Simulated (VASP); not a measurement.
Computed with PBEsol GGA, VASP's PBE PAW potentials (set 64) (plane waves; VASP).

A VASP calculation is set up with these files.

### KPOINTS
```
Automatic mesh
0
Gamma
9 9 9
0 0 0
```

INCAR:
```
# general
SYSTEM  = Ni3Al
PREC    = Accurate
ENCUT   = 520   # plane-wave cut-off (eV)
LREAL   = .FALSE.   # projection in real space or not
LASPH   = .TRUE.   # aspherical one-centre terms

# electronic loop
EDIFF   = 1E-7
NELM    = 100   # most electronic steps
ALGO    = Normal
LMAXMIX = 4   # l cut-off of mixed one-centre charges

# smearing
ISMEAR  = 1
SIGMA   = 0.1   # width (eV)

# functional
GGA     = PS   # PBEsol

# spin
ISPIN   = 2   # spin-polarised
MAGMOM  = -0.0 3*0.2

# ions
ISIF    = 2

# output
LWAVE   = .FALSE.
LCHARG  = .FALSE.
LORBIT  = 10
```

File POSCAR:
```
Ni3Al
1
    3.4847192895     0.0000000000     0.0000000000
    0.0000000000     3.4847192895     0.0000000000
    0.0000000000     0.0000000000     3.4847192895
Al Ni
1 3
Direct
  0.0000000000   0.0000000000   0.0000000000
  0.0000000000   0.5000000000   0.5000000000
  0.5000000000   0.0000000000   0.5000000000
  0.5000000000   0.5000000000   0.0000000000
```

POTCAR, in this order: Al Ni (PBE.64 set). Program: vasp_std.

The run wrote:

### OSZICAR
```
       N       E                     dE             d eps       ncg     rms          rms(c)
DAV:   1     0.194146386110E+03    0.19415E+03   -0.14707E+04  2808   0.213E+03
DAV:   2    -0.180081229169E+02   -0.21215E+03   -0.20506E+03  2800   0.376E+02
DAV:   3    -0.289312030481E+02   -0.10923E+02   -0.10041E+02  2964   0.114E+02
DAV:   4    -0.292095196483E+02   -0.27832E+00   -0.27369E+00  3176   0.166E+01
DAV:   5    -0.292176913490E+02   -0.81717E-02   -0.81697E-02  3444   0.271E+00    0.216E+01
DAV:   6    -0.295353857304E+02   -0.31769E+00   -0.82689E+01  3148   0.150E+02    0.205E+01
DAV:   7    -0.243241737215E+02    0.52112E+01   -0.22368E+01  3092   0.788E+01    0.266E+00
DAV:   8    -0.242896312227E+02    0.34542E-01   -0.47976E-01  3072   0.622E+00    0.150E+00
DAV:   9    -0.242599291474E+02    0.29702E-01   -0.48959E-02  3696   0.316E+00    0.393E-01
DAV:  10    -0.242592581250E+02    0.67102E-03   -0.18086E-03  3184   0.506E-01    0.273E-01
DAV:  11    -0.242602733075E+02   -0.10152E-02   -0.13219E-03  3532   0.592E-01    0.386E-01
DAV:  12    -0.242597377724E+02    0.53554E-03   -0.21237E-04  3316   0.289E-01    0.366E-01
DAV:  13    -0.242576153225E+02    0.21224E-02   -0.16166E-02  3292   0.229E+00    0.223E-01
DAV:  14    -0.242577506805E+02   -0.13536E-03   -0.12616E-03  3240   0.671E-01    0.122E-01
DAV:  15    -0.242576586893E+02    0.91991E-04   -0.25055E-04  3440   0.309E-01    0.421E-02
DAV:  16    -0.242576730106E+02   -0.14321E-04   -0.46229E-05  3408   0.955E-02    0.340E-02
DAV:  17    -0.242576707879E+02    0.22226E-05   -0.21786E-05  3344   0.997E-02    0.917E-03
DAV:  18    -0.242576715747E+02   -0.78680E-06   -0.19314E-06  3220   0.219E-02    0.617E-03
DAV:  19    -0.242576714377E+02    0.13702E-06   -0.19543E-07  1824   0.905E-03    0.402E-03
DAV:  20    -0.242576713270E+02    0.11071E-06   -0.97047E-08  1572   0.490E-03    0.154E-03
DAV:  21    -0.242576713273E+02   -0.31969E-09   -0.60629E-08  1504   0.275E-03
   1 F= -.24257671E+02 E0= -.24257745E+02  d E =0.220004E-03  mag=     0.0001
```

File OUTCAR:
```
------------------------ aborting loop because EDIFF is reached ----------------------------------------
  FORCE on cell =-STRESS in cart. coord.  units (eV):
  Direction    XX          YY          ZZ          XY          YZ          ZX
  --------------------------------------------------------------------------------------
  Total        1.6340231      1.6340231      1.6340231      0.0000000     -0.0000000     -0.0000000
  in kB       61.8678995     61.8678995     61.8678995      0.0000000     -0.0000000     -0.0000000
  external PRESSURE =      61.8678995 kB  Pullay stress =       0.0000000 kB
  volume of cell :       42.32
      direct lattice vectors                 reciprocal lattice vectors
     3.484719290  0.000000000  0.000000000     0.286967161  0.000000000  0.000000000
     0.000000000  3.484719290  0.000000000     0.000000000  0.286967161  0.000000000
     0.000000000  0.000000000  3.484719290     0.000000000  0.000000000  0.286967161
 POSITION                                       TOTAL-FORCE (eV/Angst)
 -----------------------------------------------------------------------------------
      0.00000      0.00000      0.00000         0.000000      0.000000      0.000000
      0.00000      1.74236      1.74236         0.000000      0.000000      0.000000
      1.74236      0.00000      1.74236         0.000000      0.000000      0.000000
      1.74236      1.74236      0.00000         0.000000      0.000000      0.000000
 -----------------------------------------------------------------------------------
    total drift:                                0.000000      0.000000      0.000000
  FREE ENERGIE OF THE ION-ELECTRON SYSTEM (eV)
  ---------------------------------------------------
  free  energy   TOTEN  =       -24.2576713273 eV

  energy  without entropy=      -24.2578913309  energy(sigma->0) =      -24.25774466

 total charge

# of ion       s       p       d       tot
------------------------------------------
    1        0.413   0.419   0.000   0.832
    2        0.525   0.580   8.417   9.522
    3        0.525   0.580   8.417   9.522
    4        0.525   0.580   8.417   9.522
--------------------------------------------------
tot          1.990   2.158  25.250  29.398

 magnetization (x)

# of ion       s       p       d       tot
------------------------------------------
    1        0.000  -0.000   0.000  -0.000
    2       -0.000  -0.000   0.000   0.000
    3       -0.000  -0.000   0.000   0.000
    4       -0.000  -0.000   0.000   0.000
--------------------------------------------------
tot         -0.000  -0.000   0.000   0.000
```
(Selected blocks of OUTCAR.)

The compound is Ni3Al in the L1_2 structure. This cell is one point of a volume scan, at 0.97 of the reference volume. Ni3Al is a weak itinerant ferromagnet at ambient pressure, but this run, started from small moments on Ni, ended non-magnetic. It doesn't show whether a ferromagnetic state lies lower at this volume; that would need a comparison with larger starting moments, a denser k-mesh and a smaller smearing width.
